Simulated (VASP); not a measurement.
# H in VASP: a series of runs

H is run at these levels: PBEsol; tasks: single point, molecular dynamics.

Program: VASP 6.6.1. These are calculated values, not measurements. Logs are shortened: lines on timing, memory, paths and dates and some standing lists are left out, and cuts for length are marked.

## (1) The cell of the first run

The cell holds a disordered packing, 20 atoms: a = 6.463 Å, b = 6.463 Å, c = 6.463 Å, α = 90.00°, β = 90.00°, γ = 90.00°.

## (2) Single point, PBEsol

INCAR reads:

```
SYSTEM = H
ALGO = Normal
EDIFF = 1E-6
ENCUT = 520
GGA = PS
ISIF = 2
ISMEAR = -1
LASPH = .True.
LCHARG = .False.
LREAL = Auto
LWAVE = .False.
NBANDS = 26
NELM = 80
PREC = Accurate
SIGMA = 0.05
```

KPOINTS reads:

```
k-points
0
Gamma
  1 1 1
  0 0 0
```

POSCAR reads:

```
H
1.0
    6.4633040000      0.0000000000      0.0000000000
    0.0000000000      6.4633040000      0.0000000000
    0.0000000000      0.0000000000      6.4633040000
H
20
Direct
    0.6792810612      0.6449023595      0.7365892120
    0.7563314367      0.7273988660      0.7782087923
    0.8148309286      0.6378935603      0.1769683122
    0.8067545639      0.6928809166      0.0755495951
    1.0572456440      0.3610846712      0.7891474701
    1.0151154889      0.3205481283      0.6894306689
    0.7062951085      0.4638030332      0.4344681915
    0.6634068272      0.3530392505      0.4507756404
    0.3357570679      0.7550936796      0.1477572461
    0.4360772756      0.7514887123      0.2076956306
    0.6970583466      0.0298918324      0.3586555731
    0.7825409419     -0.0402271037      0.4017914058
    0.0495412254      0.6989459261      0.3815540782
    0.1200160166      0.6280998078      0.4535141779
    0.4101772097      0.9691482870      0.8812984814
    0.4854947253      0.9194832859      0.8040779143
    0.0153636592     -0.0156112106      0.0500982160
    0.1172155913     -0.0759209222      0.0332337764
    0.3226213714      0.3872941765      0.2324817152
    0.2969224409      0.2743333750      0.1932757611
```

Potentials or basis: VASP PAW PBE potentials, release 64 (H).

Started as:

```bash
$ cat potpaw_PBE.64/H/POTCAR > POTCAR
$ mpirun -np 1 vasp_gam > vasp.out
```

OUTCAR:

```text
SYSTEM = H
   EDIFF = 1E-6
   ENCUT = 520
   GGA = PS
   ISIF = 2
   ISMEAR = -1
   LASPH = .True.
   LREAL = Auto
   NELM = 80
   PREC = Accurate

 ion  position               nearest neighbor table
   1  0.679  0.645  0.737-   2 0.78
   2  0.756  0.727  0.778-   1 0.78
   3  0.815  0.638  0.177-   4 0.75
   4  0.807  0.693  0.076-   3 0.75
   5  0.057  0.361  0.789-   6 0.75
   6  0.015  0.321  0.689-   5 0.75
[... 12 lines left out ...]
  19  0.323  0.387  0.232-  20 0.79
  20  0.297  0.274  0.193-  19 0.79

  LATTYP: Found a simple cubic cell.
 ALAT       =     6.4633040000

  Lattice vectors:

 A1 = (   6.4633040000,   0.0000000000,   0.0000000000)
 A2 = (   0.0000000000,   6.4633040000,   0.0000000000)
 A3 = (   0.0000000000,   0.0000000000,   6.4633040000)

Analysis of symmetry for initial positions (statically):
=====================================================================
 Subroutine PRICEL returns:
 Original cell was already a primitive cell.

 Routine SETGRP: Setting up the symmetry group for a
 simple cubic supercell.

 Subroutine GETGRP returns: Found  1 space group operations
 (whereof  1 operations were pure point group operations)
 out of a pool of 48 trial point group operations.

The static configuration has the point symmetry C_1 .

Analysis of symmetry for dynamics (positions and initial velocities):
=====================================================================
 Subroutine PRICEL returns:
 Original cell was already a primitive cell.

 Routine SETGRP: Setting up the symmetry group for a
 simple cubic supercell.

 Subroutine GETGRP returns: Found  1 space group operations
 (whereof  1 operations were pure point group operations)
 out of a pool of 48 trial point group operations.

The dynamic configuration has the point symmetry C_1 .

 Subroutine INISYM returns: Found  1 space group operations
 (whereof  1 operations are pure point group operations),
 and found     1 'primitive' translations

----------------------------------------------------------------------------------------

                                     Primitive cell

  volume of cell :     270.0000

  direct lattice vectors                    reciprocal lattice vectors
     6.463304000  0.000000000  0.000000000     0.154719629  0.000000000  0.000000000
     0.000000000  6.463304000  0.000000000     0.000000000  0.154719629  0.000000000
     0.000000000  0.000000000  6.463304000     0.000000000  0.000000000  0.154719629

[... 100 lines left out ...]
   NFREE  =      0    steps in history (QN), initial steepest desc. (CG)
   ISIF   =      2    stress and relaxation
   ISYM   =      2    0-nonsym 1-usesym 2-fastsym
   POTIM  = 0.5000    time-step for ionic-motion
   TEBEG  =    0.0;   TEEND  =   0.0 temperature during run
   PSTRESS=    0.0 pullay stress
   NELECT =      20.0000    total number of electrons
   NUPDOWN=      -1.0000    fix difference up-down
   EMIN   =  10.00;   EMAX   =-10.00  energy-range for DOS
   EFERMI =   0.00;   METHOD = LEGACY
   ISMEAR =    -1;   SIGMA  =   0.05  broadening in eV -4-tet -1-fermi 0-gaus
   EFERMI_NEDOS =   21; number of points for ismear=-14 and -15
   IALGO  =     38    algorithm
   IMIX   =      4    mixing-type and parameters
     AMIX     =   0.40;   BMIX     =  1.00
     AMIX_MAG =   1.60;   BMIX_MAG =  1.00
  volume/ion in A,a.u.               =      13.50        91.10
  Fermi-wavevector in a.u.,A,eV,Ry     =   0.687538  1.299259  6.431596  0.472709
  Thomas-Fermi vector in A             =   1.768082
   LORBIT       =      0    0 simple, 1 ext, 2 COOP (PROOUT), +10 PAW based schemes
   GGA     = PS    functional components
   LHFCALC =     F    Hartree Fock is set to
   AEXX    =    0.0000 exact exchange contribution
   IVDW    =     0    specifies the selected vdW correction
   LEPSILON=     F    determine dielectric tensor
   LRPA    =     F    only Hartree local field effects (RPA)
 non-spin polarized calculation
  energy-cutoff  :      520.00
  volume of cell :      270.00
 maximum number of plane-waves:      3577
   NGX = 25   NGY = 25   NGZ = 25

 number of electron      20.0000004 magnetization

 Free energy of the ion-electron system (eV)
  ---------------------------------------------------
  ext. energy  EPLUGINS =         0.00000000
  ---------------------------------------------------
  free energy    TOTEN  =       -64.88623782 eV

  energy without entropy =      -64.88623782  energy(sigma->0) =      -64.88623782

 E-fermi :  -6.7853     XC(G=0):  -4.8547

 val. band max:       -7.9743726847   @ k =   0.0000   0.0000   0.0000
 cond. band min:       0.6801310979   @ k =   0.0000   0.0000   0.0000
 fundamental gap:      8.6545037826
 Fermi energy:        -6.7852939404

 k-point     1 :       0.0000    0.0000    0.0000
  band No.  band energies     occupation
      1     -10.8393      2.00000
      2      -9.5436      2.00000
      3      -9.3001      2.00000
      4      -9.0276      2.00000
      5      -8.9722      2.00000
      6      -8.8234      2.00000
[... 14 lines left out ...]
     21       3.8148      0.00000
     22       4.1065      0.00000
 [bands above 22 left out]

------------------------ aborting loop because EDIFF is reached ----------------------------------------

  FORCE on cell =-STRESS in cart. coord.  units (eV):
  Direction    XX          YY          ZZ          XY          YZ          ZX
  --------------------------------------------------------------------------------------
  -------------------------------------------------------------------------------------
  Total       -0.2200340     -0.6510195      0.6327421      0.0764621     -0.2085161     -0.3324339
  in kB       -1.3056798     -3.8631431      3.7546853      0.4537254     -1.2373325     -1.9726598
  external PRESSURE =      -0.4713792 kB  Pullay stress =       0.0000000 kB

 VOLUME and BASIS-vectors are now :
 -----------------------------------------------------------------------------
  energy-cutoff  :      520.00
  volume of cell :      270.00
      direct lattice vectors                 reciprocal lattice vectors
     6.463304000  0.000000000  0.000000000     0.154719629  0.000000000  0.000000000
     0.000000000  6.463304000  0.000000000     0.000000000  0.154719629  0.000000000
     0.000000000  0.000000000  6.463304000     0.000000000  0.000000000  0.154719629

 POSITION                                       TOTAL-FORCE (eV/Angst)
 -----------------------------------------------------------------------------------
      4.39040      4.16820      4.76080         0.427333      0.371819      0.144361
      4.88840      4.70140      5.02980        -0.340853     -0.421531     -0.289044
      5.26650      4.12290      1.14380        -0.000668     -0.252779      0.384284
      5.21430      4.47830      0.48830        -0.084004      0.150768     -0.301208
      0.37000      2.33380      5.10050         0.148586      0.125741      0.357395
      0.09770      2.07180      4.45600        -0.147293     -0.135558     -0.335096
[... 12 lines left out ...]
      2.08520      2.50320      1.50260        -0.202635     -0.920685     -0.327052
      1.91910      1.77310      1.24920         0.183000      0.884064      0.298516
 -----------------------------------------------------------------------------------
    total drift:                                0.000139     -0.001005      0.000217

  FREE ENERGIE OF THE ION-ELECTRON SYSTEM (eV)
  ---------------------------------------------------
  free  energy   TOTEN  =       -64.8862378162 eV

  energy  without entropy=      -64.8862378161  energy(sigma->0) =      -64.88623782
```

It took 40 s on 1 thread of Intel Xeon 8259CL, shared host; peak memory 0.28 GiB.

Results:

* Free energy: -64.8862 eV
* Pressure: 0.0 GPa
* Largest force: 1.064 eV/Å

Forces on the atoms (eV/Å):
```
H    0.427  0.372  0.144
H   -0.341 -0.422 -0.289
H   -0.001 -0.253  0.384
H   -0.084  0.151 -0.301
H    0.149  0.126  0.357
H   -0.147 -0.136 -0.335
H   -0.167 -0.463  0.076
H    0.173  0.504 -0.060
H   -0.004 -0.034  0.030
H    0.132 -0.026  0.036
H    0.174 -0.180  0.086
H   -0.171  0.149 -0.087
H    0.587 -0.597  0.634
H   -0.654  0.612 -0.574
H    0.191 -0.037 -0.276
H   -0.249  0.206  0.188
H    0.354 -0.175 -0.042
H   -0.348  0.240  0.056
H   -0.203 -0.921 -0.327
H    0.183  0.884  0.299
```

Stress tensor (GPa, compression positive):
```
-0.13  0.05 -0.20
 0.05 -0.39 -0.12
-0.20 -0.12  0.38
```

Caveat: the k points lie up to 0.97 Å⁻¹ apart; the PAW data sets were made with another functional, which shifts forces and pressure a little.

(Part 1 of 2 ends here.)
